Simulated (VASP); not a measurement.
A 63-atom supercell of SiC (zinc blende) holds Cr on the Si site with a neighbouring C vacancy in charge state -1. It is relaxed twice, with the total moment held at 1 and at 3 μB. The numbers are results of PBE GGA, VASP's PBE PAW potentials (set 64) (plane waves; VASP), not measurements. Settings: PREC = Normal, LREAL = Auto, ISYM = 0, NELECT = 261.0, EDIFF = 1E-5, 400 eV cut-off, 1×1×1 Γ-centred mesh, Gaussian smearing of 0.050 eV, potentials Si C Cr_pv.

The cell is charged, with a uniform compensating background. The supercell is sampled at Γ alone, which is coarse: total energies, pressure and levels can be off, energies of defects by several tenths of an eV.

### Question
Which spin state lies lower, and by how much?

### Answer
The state with 3 μB lies lower, by 0.11 eV.

The cell is a supercell with a defect, built from SiC (zinc blende).
